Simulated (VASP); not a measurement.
CeMnGe (space group P4/nmm): computed properties

Level of theory: PBEsol GGA, VASP's PBE PAW potentials (set 64) (plane waves; VASP).

| Quantity | Value |
|---|---|
| space group | P4/nmm (129) |
| cell | a = b = 4.1333 Å, c = 6.5047 Å, α = β = γ = 90.00° |
| volume per atom | 18.52 Å^3/atom |
| band gap (over mesh and band path) | none (metal, semimetal or under 0.01 eV) |
| cell moment | 1.40 μB |
| band gap with spin-orbit coupling | none (metallic) |
| density | 8.00 g/cm³ |

```xyz
6
Lattice="4.1333 0.0000 0.0000 0.0000 4.1333 0.0000 0.0000 0.0000 6.5047" Properties=species:S:1:pos:R:3 pbc="T T T"
Ce     4.1333     2.0667     1.9635
Ce     2.0667     0.0000     4.5412
Mn     0.0000     0.0000     0.0000
Mn     2.0667     2.0667     0.0000
Ge     0.0000     2.0667     5.2130
Ge     2.0667     4.1333     1.2917
```

The values are for a ferromagnetic state with small parallel Mn moments (0.82 μB each) and weak opposite ones on Ce, without a Hubbard U on the Ce 4f shell. CeMnGe is known as an antiferromagnet with larger Mn moments, so the cell and moment here needn't be those of its ground state.

The structure comes from a computed database's CeMnGe entry (P4/nmm); how it stands against other phases isn't given here. It was relaxed first, which changed the volume by -7 %. Symmetry was kept, so distortions that lower it aren't found.
